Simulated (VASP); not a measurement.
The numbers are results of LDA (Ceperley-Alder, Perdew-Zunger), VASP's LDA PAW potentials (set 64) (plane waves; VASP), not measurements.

VASP ran on this input.

INCAR:
```
! general
SYSTEM   =  HgSe
PREC     =  Accurate
ENCUT    =  500   ! plane-wave cut-off (eV)
LREAL    =  .FALSE.   ! projection in real space or not
LASPH    =  .TRUE.   ! aspherical one-centre terms

! electronic loop
EDIFF    =  1E-6
NELM     =  100   ! most electronic steps
ALGO     =  Normal   ! blocked Davidson
LMAXMIX  =  6   ! l cut-off of mixed one-centre charges

! smearing
ISMEAR   =  1   ! Methfessel-Paxton
SIGMA    =  0.1

! ions
IBRION   =  2
NSW      =  40
ISIF     =  3   ! ions, shape and volume
EDIFFG   =  -0.02
PSTRESS  =  50   ! kbar

! output
LWAVE    =  .FALSE.
LCHARG   =  .FALSE.
```

**POSCAR**
```
HgSe
1
    0.0000000000     3.0400000000     3.0400000000
    3.0400000000     0.0000000000     3.0400000000
    3.0400000000     3.0400000000     0.0000000000
Hg Se
1 1
Direct
  0.0000000000   0.0000000000   0.0000000000
  0.2500000000   0.2500000000   0.2500000000
```

**KPOINTS**
```
Automatic
0
G
  10 10 10
```

POTCAR, in this order: Hg Se (LDA.64 set). Program: vasp_std.

What VASP printed:

**OSZICAR**
```
       N       E                     dE             d eps       ncg     rms          rms(c)
DAV:   1     0.110428752715E+03    0.11043E+03   -0.83946E+03  1238   0.119E+03
DAV:   2    -0.102548815944E+01   -0.11145E+03   -0.10578E+03  1342   0.276E+02
DAV:   3    -0.577710825489E+01   -0.47516E+01   -0.47295E+01  1492   0.592E+01
DAV:   4    -0.580350953873E+01   -0.26401E-01   -0.26398E-01  1332   0.447E+00
DAV:   5    -0.580365560946E+01   -0.14607E-03   -0.14607E-03  1452   0.313E-01    0.844E+00
DAV:   6    -0.551387747146E+01    0.28978E+00   -0.60007E-01  1657   0.123E+01    0.638E+00
DAV:   7    -0.549770298197E+01    0.16174E-01   -0.12810E-01  1297   0.305E+00    0.267E+00
DAV:   8    -0.549430879832E+01    0.33942E-02   -0.18063E-02  1262   0.198E+00    0.215E-01
DAV:   9    -0.549398154828E+01    0.32725E-03   -0.18670E-03  1412   0.706E-01    0.625E-02
DAV:  10    -0.549396691618E+01    0.14632E-04   -0.12254E-04  1297   0.121E-01    0.306E-02
DAV:  11    -0.549396941758E+01   -0.25014E-05   -0.53896E-05  1387   0.103E-01    0.245E-02
DAV:  12    -0.549396578073E+01    0.36368E-05   -0.12259E-05  1365   0.548E-02    0.555E-03
DAV:  13    -0.549396582742E+01   -0.46688E-07   -0.63884E-07   636   0.604E-03
   1 F= -.37404481E+01 E0= -.37405193E+01  d E =-.374045E+01
       N       E                     dE             d eps       ncg     rms          rms(c)
DAV:   1    -0.824578275865E+01   -0.27518E+01   -0.54993E+01  1347   0.958E+01    0.110E+01
DAV:   2    -0.549995584120E+01    0.27458E+01   -0.78882E+00  1312   0.442E+01    0.301E+00
DAV:   3    -0.532253290231E+01    0.17742E+00   -0.66077E-01  1257   0.747E+00    0.267E+00
DAV:   4    -0.530314296406E+01    0.19390E-01   -0.33771E-02  1302   0.165E+00    0.113E+00
DAV:   5    -0.529975377186E+01    0.33892E-02   -0.31188E-03  1447   0.825E-01    0.554E-01
DAV:   6    -0.529956214796E+01    0.19162E-03   -0.14923E-03  1317   0.396E-01    0.651E-02
DAV:   7    -0.529956645480E+01   -0.43068E-05   -0.14028E-04  1457   0.161E-01    0.392E-02
DAV:   8    -0.529956733756E+01   -0.88276E-06   -0.11309E-05  1287   0.259E-02    0.752E-03
DAV:   9    -0.529956691779E+01    0.41977E-06   -0.11563E-06   726   0.149E-02
   2 F= -.37588862E+01 E0= -.37589461E+01  d E =-.184381E-01
       N       E                     dE             d eps       ncg     rms          rms(c)
DAV:   1    -0.596876309656E+01   -0.66920E+00   -0.10946E+01  1277   0.453E+01    0.638E+00
DAV:   2    -0.550033762820E+01    0.46843E+00   -0.10909E+00  1272   0.168E+01    0.263E+00
DAV:   3    -0.544769601862E+01    0.52642E-01   -0.12886E-01  1297   0.419E+00    0.248E+00
DAV:   4    -0.543895094522E+01    0.87451E-02   -0.12679E-02  1282   0.928E-01    0.424E-01
DAV:   5    -0.543804661555E+01    0.90433E-03   -0.22444E-03  1427   0.774E-01    0.829E-02
DAV:   6    -0.543805828023E+01   -0.11665E-04   -0.35040E-04  1237   0.169E-01    0.307E-02
DAV:   7    -0.543806353029E+01   -0.52501E-05   -0.14634E-05  1432   0.388E-02    0.234E-02
DAV:   8    -0.543806362511E+01   -0.94819E-07   -0.22895E-07   636   0.441E-03
   3 F= -.38052380E+01 E0= -.38053109E+01  d E =-.647899E-01
```

File OUTCAR:
```
------------------------ aborting loop because EDIFF is reached ----------------------------------------
  FORCE on cell =-STRESS in cart. coord.  units (eV):
  Direction    XX          YY          ZZ          XY          YZ          ZX
  --------------------------------------------------------------------------------------
  Total        1.6117010      1.6117010      1.6117010      0.0000000      0.0000000     -0.0000000
  in kB       49.3531265     49.3531265     49.3531265      0.0000000      0.0000000     -0.0000000
  external PRESSURE =      -0.6468735 kB  Pullay stress =      50.0000000 kB
  volume of cell :       52.32
      direct lattice vectors                 reciprocal lattice vectors
     0.000000000  2.968589377  2.968589377    -0.168430165  0.168430165  0.168430165
     2.968589377 -0.000000000  2.968589377     0.168430165 -0.168430165  0.168430165
     2.968589377  2.968589377 -0.000000000     0.168430165  0.168430165 -0.168430165
  FREE ENERGIE OF THE ION-ELECTRON SYSTEM (eV)
  ---------------------------------------------------
  free  energy   TOTEN  =        -5.4380636251 eV

  energy  without entropy=       -5.4382823342  energy(sigma->0) =       -5.43813653
  enthalpy is  TOTEN    =        -3.8052380105 eV   P V=        1.6328256146

 reached required accuracy - stopping structural energy minimisation
```
(Selected blocks of OUTCAR.)

**CONTCAR**
```
HgSe
   1.00000000000000
     0.0000000000000000    2.9685893770912815    2.9685893770912815
     2.9685893770912815   -0.0000000000000000    2.9685893770912815
     2.9685893770912815    2.9685893770912815   -0.0000000000000000
  Hg              Se
     1     1
Direct
     0.0000000000000000    0.0000000000000000    0.0000000000000000
     0.2500000000000000    0.2500000000000000    0.2500000000000000
```

Energy and stress use the plane-wave basis of the starting cell.

The compound is HgSe in the zinc blende structure. This run relaxes it under an external pressure of 5 GPa. Symmetry was kept, so distortions that lower it aren't found.
